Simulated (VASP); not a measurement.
# CsMnCl3 in VASP: notebook

The runs below take CsMnCl3 through single point, with PBE.

Everything below comes from runs of VASP 6.6.1. Logs are shortened: lines on timing, memory, paths and dates and some standing lists are left out, and cuts for length are marked.

## (1) The structure

The cell holds a slab with vacuum, 15 atoms: a = 7.304 Å, b = 9.992 Å, c = 17.281 Å, α = 90.00°, β = 90.00°, γ = 111.26°.

The cell was built by a generator and needn't be a form met in nature.

## (2) Single point, PBE

The input, INCAR:

```
SYSTEM = CsMnCl3
PREC = Accurate ; ENCUT = 520
EDIFF = 1E-7 ; ISMEAR = 0
SIGMA = 0.03 ; LREAL = Auto
LASPH = .True. ; NELM = 100
ALGO = Fast ; ISIF = 2
LWAVE = .False. ; LCHARG = .False.
GGA = PE ; NBANDS = 78
```

The input, KPOINTS:

```
regular mesh
0
Gamma
  3 2 1
  0 0 0
```

The input, POSCAR:

```
CsMnCl3
1.0
    7.3037070000      0.0000000000      0.0000000000
   -3.6226370000      9.3125670000      0.0000000000
    0.0000000000      0.0000000000     17.2808260000
Cs Cl Mn
3 9 3
Direct
    0.4624400000      0.6365470000      0.1800840000
    0.8096140000      0.3337620000      0.0068110000
    0.0930110000      0.9581530000      0.0881420000
    0.6390430000      0.5405680000      0.3540380000
    0.1221920000      0.5151930000      0.3451660000
    0.9367100000      0.6054450000      0.1730180000
    0.0117980000      0.2584190000      0.1945030000
    0.3251080000      0.3129650000      0.0051930000
    0.5192900000      0.2525590000      0.2021390000
    0.8781040000      0.9084280000      0.2840070000
    0.6132060000      0.9544680000      0.1205560000
    0.3115170000      0.8618710000      0.2822360000
    0.5958140000      0.0231940000      0.2271390000
    0.0189690000      0.7533760000      0.3149490000
    0.7874430000      0.3907620000      0.2856050000
```

Potentials or basis: VASP PAW PBE potentials, release 64 (Cs_sv, Cl, Mn_pv).

The run is started by

```console
cat potpaw_PBE.64/Cs_sv/POTCAR potpaw_PBE.64/Cl/POTCAR potpaw_PBE.64/Mn_pv/POTCAR > POTCAR
mpirun -np 1 vasp_std > vasp.out
```

OUTCAR:

```text
SYSTEM = CsMnCl3
   PREC = Accurate
   ENCUT = 520
   EDIFF = 1E-7
   ISMEAR = 0
   LREAL = Auto
   LASPH = .True.
   NELM = 100
   ISIF = 2
   GGA = PE

 ion  position               nearest neighbor table
   1  0.462  0.637  0.180-
   2  0.810  0.334  0.007-
   3  0.093  0.958  0.088-
   4  0.639  0.541  0.354-  15 2.45  14 2.90
   5  0.122  0.515  0.345-  15 2.53  14 2.79
   6  0.937  0.605  0.173-  15 2.81  14 2.81
   7  0.012  0.258  0.195-  15 2.91
   8  0.325  0.313  0.005-
   9  0.519  0.253  0.202-  15 2.42  13 2.58
  10  0.878  0.908  0.284-  14 2.21  13 2.87
  11  0.613  0.954  0.121-  13 1.99
  12  0.312  0.862  0.282-  14 2.09  13 2.32
  13  0.596  0.023  0.227-  11 1.99  12 2.32   9 2.58  10 2.87
  14  0.019  0.753  0.315-  12 2.09  10 2.21   5 2.79   6 2.81   4 2.90
  15  0.787  0.391  0.286-   9 2.42   4 2.45   5 2.53   6 2.81   7 2.91

  LATTYP: Found a simple monoclinic cell.
 ALAT       =     7.3037070000
 B/A-ratio  =     2.3660349464
 C/A-ratio  =     1.3681226855
 COS(beta)  =    -0.3625404186

  Lattice vectors:

 A1 = (   7.3037070000,   0.0000000000,   0.0000000000)
 A2 = (   0.0000000000,   0.0000000000, -17.2808260000)
 A3 = (  -3.6226370000,   9.3125670000,   0.0000000000)

Analysis of symmetry for initial positions (statically):
=====================================================================
 Subroutine PRICEL returns:
 Original cell was already a primitive cell.

 Routine SETGRP: Setting up the symmetry group for a
 simple monoclinic supercell.

 Subroutine GETGRP returns: Found  1 space group operations
 (whereof  1 operations were pure point group operations)
 out of a pool of  4 trial point group operations.

The static configuration has the point symmetry C_1 .

Analysis of symmetry for dynamics (positions and initial velocities):
=====================================================================
 Subroutine PRICEL returns:
 Original cell was already a primitive cell.

 Routine SETGRP: Setting up the symmetry group for a
 simple monoclinic supercell.

 Subroutine GETGRP returns: Found  1 space group operations
 (whereof  1 operations were pure point group operations)
 out of a pool of  4 trial point group operations.

The dynamic configuration has the point symmetry C_1 .

 Subroutine INISYM returns: Found  1 space group operations
 (whereof  1 operations are pure point group operations),
 and found     1 'primitive' translations

----------------------------------------------------------------------------------------

                                     Primitive cell

  volume of cell :    1175.3772

  direct lattice vectors                    reciprocal lattice vectors
     7.303707000  0.000000000  0.000000000     0.136916774  0.053261337  0.000000000
    -3.622637000  9.312567000  0.000000000     0.000000000  0.107381778  0.000000000
     0.000000000  0.000000000 17.280826000     0.000000000  0.000000000  0.057867604

  length of vectors
     7.303707000  9.992367235 17.280826000     0.146911446  0.107381778  0.057867604

  position of ions in fractional coordinates (direct lattice)
     0.462440000  0.636547000  0.180084000
     0.809614000  0.333762000  0.006811000
     0.093011000  0.958153000  0.088142000
     0.639043000  0.540568000  0.354038000
     0.122192000  0.515193000  0.345166000
     0.936710000  0.605445000  0.173018000
     0.011798000  0.258419000  0.194503000
     0.325108000  0.312965000  0.005193000
     0.519290000  0.252559000  0.202139000
     0.878104000  0.908428000  0.284007000
     0.613206000  0.954468000  0.120556000
     0.311517000  0.861871000  0.282236000
     0.595814000  0.023194000  0.227139000
     0.018969000  0.753376000  0.314949000
     0.787443000  0.390762000  0.285605000

  ion indices of the primitive-cell ions
   primitive index   ion index
                 1           1
                 2           2
                 3           3
                 4           4
                 5           5
                 6           6
                 7           7
                 8           8
                 9           9
                10          10
                11          11
                12          12
                13          13
                14          14
                15          15

----------------------------------------------------------------------------------------

 KPOINTS: regular mesh

Automatic generation of k-mesh.
 Grid dimensions read from file:
 generate k-points for:    3    2    1

 Generating k-lattice:

  Cartesian coordinates                     Fractional coordinates (reciprocal lattice)
     0.045638925  0.017753779  0.000000000     0.333333333  0.000000000  0.000000000
     0.000000000  0.053690889  0.000000000     0.000000000  0.500000000  0.000000000
     0.000000000  0.000000000  0.057867604     0.000000000  0.000000000  1.000000000

  Length of vectors
     0.048970482  0.053690889  0.057867604

  Shift w.r.t. Gamma in fractional coordinates (k-lattice)
     0.000000000  0.000000000  0.000000000

 Subroutine IBZKPT returns following result:
 ===========================================

 Found      4 irreducible k-points:

 Following reciprocal coordinates:
            Coordinates               Weight
  0.000000  0.000000  0.000000      1.000000
  0.333333  0.000000  0.000000      2.000000
  0.000000  0.500000  0.000000      1.000000
  0.333333  0.500000  0.000000      2.000000
   k-points           NKPTS =      4   k-points in BZ     NKDIM =      4   number of bands    NBANDS=     78
   number of dos      NEDOS =    301   number of ions     NIONS =     15
   total plane-waves  NPLWV = 604800
   dimension x,y,z NGX =    54 NGY =   80 NGZ =  140
   dimension x,y,z NGXF=   108 NGYF=  160 NGZF=  280
   ions per type =               3   9   3
   NGX,Y,Z   is equivalent  to a cutoff of  12.29, 13.31, 13.47 a.u.
   NGXF,Y,Z  is equivalent  to a cutoff of  24.58, 26.62, 26.94 a.u.
 SYSTEM =  CsMnCl3
   PREC   = accura    normal or accurate (medium, high low for compatibility)
   ISTART =      0    job   : 0-new  1-cont  2-samecut
   ICHARG =      2    charge: 1-file 2-atom 10-const
   ISPIN  =      1    spin polarized calculation?
   LNONCOLLINEAR =      F non collinear calculations
   LSORBIT =      F    spin-orbit coupling
   LASPH  =      T    aspherical Exc in radial PAW
   ENCUT  =  520.0 eV  38.22 Ry    6.18 a.u.  13.58 18.58 32.13*2*pi/ulx,y,z
   NELM   =    100;   NELMIN=  2; NELMDL= -5     # of ELM steps
   EDIFF  = 0.1E-06   stopping-criterion for ELM
   LREAL  =      T    real-space projection
   EDIFFG = 0.1E-05   stopping-criterion for IOM
   NSW    =      0    number of steps for IOM
   IBRION =     -1    ionic relax: 0-MD 1-quasi-New 2-CG
   NFREE  =      0    steps in history (QN), initial steepest desc. (CG)
   ISIF   =      2    stress and relaxation
   ISYM   =      2    0-nonsym 1-usesym 2-fastsym
   POTIM  = 0.5000    time-step for ionic-motion
   TEBEG  =    0.0;   TEEND  =   0.0 temperature during run
   PSTRESS=    0.0 pullay stress
   NELECT =     129.0000    total number of electrons
   NUPDOWN=      -1.0000    fix difference up-down
   EMIN   =  10.00;   EMAX   =-10.00  energy-range for DOS
   EFERMI =   0.00;   METHOD = LEGACY
   ISMEAR =     0;   SIGMA  =   0.03  broadening in eV -4-tet -1-fermi 0-gaus
   EFERMI_NEDOS =   21; number of points for ismear=-14 and -15
   IALGO  =     68    algorithm
   IMIX   =      4    mixing-type and parameters
     AMIX     =   0.40;   BMIX     =  1.00
     AMIX_MAG =   1.60;   BMIX_MAG =  1.00
  volume/ion in A,a.u.               =      78.36       528.79
  Fermi-wavevector in a.u.,A,eV,Ry     =   0.783813  1.481191  8.358908  0.614362
  Thomas-Fermi vector in A             =   1.887818
   LORBIT       =      0    0 simple, 1 ext, 2 COOP (PROOUT), +10 PAW based schemes
   GGA     = PE    functional components
   LHFCALC =     F    Hartree Fock is set to
   AEXX    =    0.0000 exact exchange contribution
   IVDW    =     0    specifies the selected vdW correction
   LEPSILON=     F    determine dielectric tensor
   LRPA    =     F    only Hartree local field effects (RPA)
 non-spin polarized calculation
 RMM-DIIS sequential band-by-band and
 Gauss-broadening in eV      SIGMA  =   0.03
  energy-cutoff  :      520.00
  volume of cell :     1175.38
 maximum number of plane-waves:     31653
 NGX is ok and might be reduce to    54
   NGX = 27   NGY = 37   NGZ = 65

 number of electron     129.0000014 magnetization

 Free energy of the ion-electron system (eV)
  ---------------------------------------------------
  ext. energy  EPLUGINS =         0.00000000
  ---------------------------------------------------
  free energy    TOTEN  =       -54.77134923 eV

  energy without entropy =      -54.75704595  energy(sigma->0) =      -54.76419759

 E-fermi :  -1.9421     XC(G=0):  -3.8030

 val. band max:       -1.9502416899   @ k =   0.0000   0.0000   0.0000
 cond. band min:      -1.9415410585   @ k =   0.0000   0.5000   0.0000
 fundamental gap:      0.0087006314
 Fermi energy:        -1.9421410237

 k-point     1 :       0.0000    0.0000    0.0000
  band No.  band energies     occupation
      1     -50.0002      2.00000
      2     -49.9124      2.00000
      3     -49.8952      2.00000
      4     -49.8483      2.00000
      5     -49.7778      2.00000
      6     -49.7543      2.00000
[... 68 lines left out ...]
     75       1.8941      0.00000
     76       2.0502      0.00000

 k-point     2 :       0.3333    0.0000    0.0000
  band No.  band energies     occupation
      1     -50.0002      2.00000
      2     -49.9124      2.00000
      3     -49.8952      2.00000
      4     -49.8483      2.00000
      5     -49.7778      2.00000
      6     -49.7543      2.00000
[... 68 lines left out ...]
     75       1.7584      0.00000
     76       1.9915      0.00000

 k-point     3 :       0.0000    0.5000    0.0000
  band No.  band energies     occupation
      1     -50.0002      2.00000
      2     -49.9124      2.00000
      3     -49.8952      2.00000
      4     -49.8483      2.00000
      5     -49.7778      2.00000
      6     -49.7543      2.00000
[... 68 lines left out ...]
     75       1.2586      0.00000
     76       1.6322      0.00000

 k-point     4 :       0.3333    0.5000    0.0000
  band No.  band energies     occupation
      1     -50.0002      2.00000
      2     -49.9124      2.00000
      3     -49.8952      2.00000
      4     -49.8483      2.00000
      5     -49.7778      2.00000
      6     -49.7543      2.00000
[... 68 lines left out ...]
     75       1.5441      0.00000
     76       1.8506      0.00000
 [bands above 76 left out]

------------------------ aborting loop because EDIFF is reached ----------------------------------------

  FORCE on cell =-STRESS in cart. coord.  units (eV):
  Direction    XX          YY          ZZ          XY          YZ          ZX
  --------------------------------------------------------------------------------------
  -------------------------------------------------------------------------------------
  Total      -13.9158726    -11.7013271     -1.1361318     -0.9879058      1.5119894     -0.1797060
  in kB      -18.9689712    -15.9502851     -1.5486813     -1.3466319      2.0610195     -0.2449604
  external PRESSURE =     -12.1559792 kB  Pullay stress =       0.0000000 kB

 VOLUME and BASIS-vectors are now :
 -----------------------------------------------------------------------------
  energy-cutoff  :      520.00
  volume of cell :     1175.38
      direct lattice vectors                 reciprocal lattice vectors
     7.303707000  0.000000000  0.000000000     0.136916774  0.053261337  0.000000000
    -3.622637000  9.312567000  0.000000000     0.000000000  0.107381778  0.000000000
     0.000000000  0.000000000 17.280826000     0.000000000  0.000000000  0.057867604

 POSITION                                       TOTAL-FORCE (eV/Angst)
 -----------------------------------------------------------------------------------
      1.07155      5.92789      3.11200         0.036344     -1.247054      0.182079
      4.70408      3.10818      0.11770         0.048385     -0.046764      0.358411
     -2.79172      8.92286      1.52317         0.056959      0.478208      0.216506
      2.70910      5.03408      6.11807         1.507577     -0.342675     -0.659803
     -0.97390      4.79777      5.96475        -1.773544      0.145343     -0.271076
      4.64815      5.63825      2.98989        -0.235835     -0.182250      0.882673
     -0.84999      2.40654      3.36117        -1.201890     -0.115179      0.540474
      1.24073      2.91451      0.08974        -0.006504     -0.098615     -0.105043
      2.87781      2.35197      3.49313         1.270926     -0.573242      1.087496
      3.12251      8.45980      4.90788        -0.344253      0.238999      0.148578
      1.02099      8.88855      2.08331         0.430873     -0.695583     -3.808789
     -0.84702      8.02623      4.87727         1.374809      1.434299      0.016665
      4.26763      0.21600      3.92515        -1.362524      1.806661      3.662531
     -2.59066      7.01586      5.44258        -0.531335     -1.991664     -1.127118
      4.33566      3.63900      4.93549         0.730010      1.189516     -1.123583
 -----------------------------------------------------------------------------------
    total drift:                               -0.004354     -0.000774      0.000918

  FREE ENERGIE OF THE ION-ELECTRON SYSTEM (eV)
  ---------------------------------------------------
  free  energy   TOTEN  =       -54.7713492261 eV

  energy  without entropy=      -54.7570459530  energy(sigma->0) =      -54.76419759
```

Wall time 21 min (1 thread of Intel Xeon 6975P-C (Granite Rapids), shared host); peak memory 1.3 GiB.

Results:

```
Free energy            : -54.7713 eV
Largest force          : 4.305 eV/Å
Band gap on the k mesh : none (metal or under the smearing width)
```

Forces in eV/Å, atoms in the order of the input:
```
Cs   0.036 -1.247  0.182
Cs   0.048 -0.047  0.358
Cs   0.057  0.478  0.217
Cl   1.508 -0.343 -0.660
Cl  -1.774  0.145 -0.271
Cl  -0.236 -0.182  0.883
Cl  -1.202 -0.115  0.540
Cl  -0.007 -0.099 -0.105
Cl   1.271 -0.573  1.087
Cl  -0.344  0.239  0.149
Cl   0.431 -0.696 -3.809
Cl   1.375  1.434  0.017
Mn  -1.363  1.807  3.663
Mn  -0.531 -1.992 -1.127
Mn   0.730  1.190 -1.124
```

Levels at points of the mesh, in eV from the Fermi level:
```tsv
k point	band 60	band 61	band 62	band 63	band 64	band 65	band 66	band 67	band 68	band 69
(0.00, 0.00, 0.00)	-0.22	-0.18	-0.14	-0.05	-0.04	-0.01	0.07	0.09	0.21	0.45
(0.00, 0.50, 0.00)	-0.35	-0.14	-0.11	-0.08	-0.04	0.00	0.08	0.13	0.23	0.42
```

Caveat: an odd number of electrons without spin polarisation forces a metal; a magnetic or distorted state may lie lower; the run has no spin polarisation; semilocal functionals often make such compounds metallic where correlation or magnetic order opens a gap, which also shifts bond lengths.

(Continued in part 2 of 2.)
